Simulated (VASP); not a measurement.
Input:

```
CELL_PARAMETERS angstrom
     10.93707     0.00000     0.00000
      0.00000    10.93707     0.00000
      0.00000     0.00000    10.93707
ATOMIC_POSITIONS crystal
  Si 0.50000 0.00000 0.00000
  Si 0.62500 0.12500 0.12500
  Si 0.75000 0.25000 0.00000
  Si 0.87500 0.37500 0.12500
  Si 0.75000 0.00000 0.25000
  Si 0.87500 0.12500 0.37500
  Si 0.00000 0.00000 0.00000
  Si 0.12500 0.12500 0.12500
  Si 0.25000 0.25000 0.00000
  Si 0.37500 0.37500 0.12500
  Si 0.50000 0.50000 0.00000
  Si 0.62500 0.62500 0.12500
  Si 0.75000 0.75000 0.00000
  Si 0.87500 0.87500 0.12500
  Si 0.25000 0.00000 0.25000
  Si 0.37500 0.12500 0.37500
  Si 0.49922 0.24691 0.24721
  Si 0.74721 0.50325 0.25174
  Si 0.87500 0.62500 0.37500
  Si 0.50000 0.00000 0.50000
  Si 0.62500 0.12500 0.62500
  Si 0.74608 0.24773 0.49566
  Si 0.87500 0.37500 0.62500
  Si 0.75000 0.00000 0.75000
  Si 0.87500 0.12500 0.87500
  Si 0.00000 0.50000 0.00000
  Si 0.12500 0.62500 0.12500
  Si 0.25000 0.75000 0.00000
  Si 0.37500 0.87500 0.12500
  Si 0.00000 0.25000 0.25000
  Si 0.12500 0.37500 0.37500
  Si 0.25000 0.50000 0.25000
  Si 0.37500 0.62500 0.37500
  Si 0.50000 0.75000 0.25000
  Si 0.62500 0.87500 0.37500
  Si 0.00000 0.00000 0.50000
  Si 0.12500 0.12500 0.62500
  Si 0.25000 0.25000 0.50000
  Si 0.37500 0.37500 0.62500
  Si 0.62500 0.62500 0.62500
  Si 0.75000 0.75000 0.50000
  Si 0.87500 0.87500 0.62500
  Si 0.25000 0.00000 0.75000
  Si 0.37500 0.12500 0.87500
  Si 0.50000 0.25000 0.75000
  Si 0.62500 0.37500 0.87500
  Si 0.75000 0.50000 0.75000
  Si 0.87500 0.62500 0.87500
  Si 0.00000 0.75000 0.25000
  Si 0.12500 0.87500 0.37500
  Si 0.00000 0.50000 0.50000
  Si 0.12500 0.62500 0.62500
  Si 0.25000 0.75000 0.50000
  Si 0.37500 0.87500 0.62500
  Si 0.00000 0.25000 0.75000
  Si 0.12500 0.37500 0.87500
  Si 0.25000 0.50000 0.75000
  Si 0.37500 0.62500 0.87500
  Si 0.50000 0.75000 0.75000
  Si 0.62500 0.87500 0.87500
  Si 0.00000 0.75000 0.75000
  Si 0.12500 0.87500 0.87500
  Sb 0.49741 0.50118 0.49679
```
Cell charge +1.

Calculation: PBE GGA, VASP's PBE PAW potentials (set 64) (plane waves; VASP). Numerical set-up: PREC = Normal, LREAL = Auto, ISYM = 0, NELECT = 252.0, EDIFF = 1E-5, 400 eV cut-off, 1×1×1 Γ-centred mesh, Gaussian smearing of 0.050 eV, potentials Si Sb.

The cell is charged, with a uniform compensating background. The supercell is sampled at Γ alone, which is coarse: total energies, pressure and levels can be off, energies of defects by several tenths of an eV.

**Question.** The ions are relaxed. What does this cell relax into?

**Answer.** 
```
CELL_PARAMETERS angstrom
     10.93707     0.00000     0.00000
      0.00000    10.93707     0.00000
      0.00000     0.00000    10.93707
ATOMIC_POSITIONS crystal
  Si 0.50128 0.99770 0.99770
  Si 0.62419 0.12478 0.12463
  Si 0.74836 0.25113 0.00165
  Si 0.87537 0.37525 0.12403
  Si 0.74832 0.00210 0.25131
  Si 0.87560 0.12426 0.37543
  Si 0.99906 0.00076 0.00068
  Si 0.12266 0.12659 0.12645
  Si 0.24996 0.24843 0.00150
  Si 0.37166 0.38001 0.12497
  Si 0.49874 0.50102 0.99962
  Si 0.61998 0.62798 0.12489
  Si 0.75148 0.74999 0.00156
  Si 0.87312 0.87739 0.12651
  Si 0.25015 0.00166 0.24807
  Si 0.37180 0.12531 0.37965
  Si 0.48125 0.23622 0.23571
  Si 0.76444 0.51871 0.23499
  Si 0.87448 0.62796 0.37969
  Si 0.49881 0.99998 0.50076
  Si 0.61986 0.12508 0.62800
  Si 0.76534 0.23486 0.51966
  Si 0.87488 0.38030 0.62827
  Si 0.75155 0.00152 0.74955
  Si 0.87322 0.12638 0.87705
  Si 0.00230 0.49843 0.99740
  Si 0.12218 0.62519 0.12423
  Si 0.24899 0.75065 0.00117
  Si 0.37454 0.87744 0.12421
  Si 0.99784 0.25127 0.25113
  Si 0.12361 0.37570 0.37555
  Si 0.24699 0.50263 0.25076
  Si 0.37401 0.62581 0.37275
  Si 0.49726 0.75261 0.25063
  Si 0.62395 0.87609 0.37553
  Si 0.00244 0.99725 0.49821
  Si 0.12220 0.12427 0.62494
  Si 0.24686 0.25080 0.50236
  Si 0.37354 0.37257 0.62599
  Si 0.62701 0.62638 0.62635
  Si 0.74880 0.75277 0.50236
  Si 0.87542 0.87744 0.62490
  Si 0.24904 0.00143 0.75058
  Si 0.37453 0.12434 0.87762
  Si 0.49714 0.25074 0.75271
  Si 0.62399 0.37566 0.87590
  Si 0.74896 0.50282 0.75301
  Si 0.87559 0.62544 0.87762
  Si 0.99801 0.74972 0.24804
  Si 0.12729 0.87251 0.37328
  Si 0.99998 0.50114 0.50078
  Si 0.12369 0.62619 0.62582
  Si 0.25172 0.74830 0.50244
  Si 0.37365 0.87645 0.62592
  Si 0.99818 0.24814 0.74960
  Si 0.12709 0.37365 0.87250
  Si 0.25134 0.50270 0.74817
  Si 0.37361 0.62617 0.87608
  Si 0.49691 0.74882 0.74850
  Si 0.62611 0.87292 0.87276
  Si 0.99851 0.75071 0.75042
  Si 0.12402 0.87570 0.87548
  Sb 0.53206 0.46783 0.46841
```
Cell charge +1.

**Question.** How much energy does the relaxation gain?

**Answer.** The energy (σ→0) changes by -19.8 meV/atom, in 30 ionic steps. The first 25 are listed; the energy still falls slightly in the last five.

```tsv
step	E(σ→0) (eV)	max force (eV/Å)	pressure (GPa)	volume (Å³)
1	-336.1288	3.366	0.09	1308.29
2	-337.0899	1.223	-0.20	1308.29
3	-337.1174	0.949	-0.23	1308.29
4	-337.2274	0.578	-0.30	1308.29
5	-337.2387	0.435	-0.32	1308.29
6	-337.2759	0.307	-0.36	1308.29
7	-337.2825	0.236	-0.37	1308.29
8	-337.3043	0.146	-0.38	1308.29
9	-337.3104	0.127	-0.40	1308.29
10	-337.3108	0.107	-0.40	1308.29
11	-337.3224	0.076	-0.40	1308.29
12	-337.3240	0.083	-0.41	1308.29
13	-337.3327	0.075	-0.41	1308.29
14	-337.3338	0.082	-0.41	1308.29
15	-337.3395	0.078	-0.41	1308.29
16	-337.3415	0.083	-0.41	1308.29
17	-337.3464	0.072	-0.40	1308.29
18	-337.3486	0.091	-0.39	1308.29
19	-337.3521	0.083	-0.39	1308.29
20	-337.3552	0.102	-0.36	1308.29
21	-337.3589	0.080	-0.35	1308.29
22	-337.3616	0.064	-0.35	1308.29
23	-337.3622	0.091	-0.33	1308.29
24	-337.3661	0.059	-0.33	1308.29
25	-337.3682	0.062	-0.32	1308.29
```

The cell is a supercell with a defect, built from Si (diamond): Sb_Si-vac_Si, charge +1. The run is not spin-polarised, so no state with unpaired spins was tried.
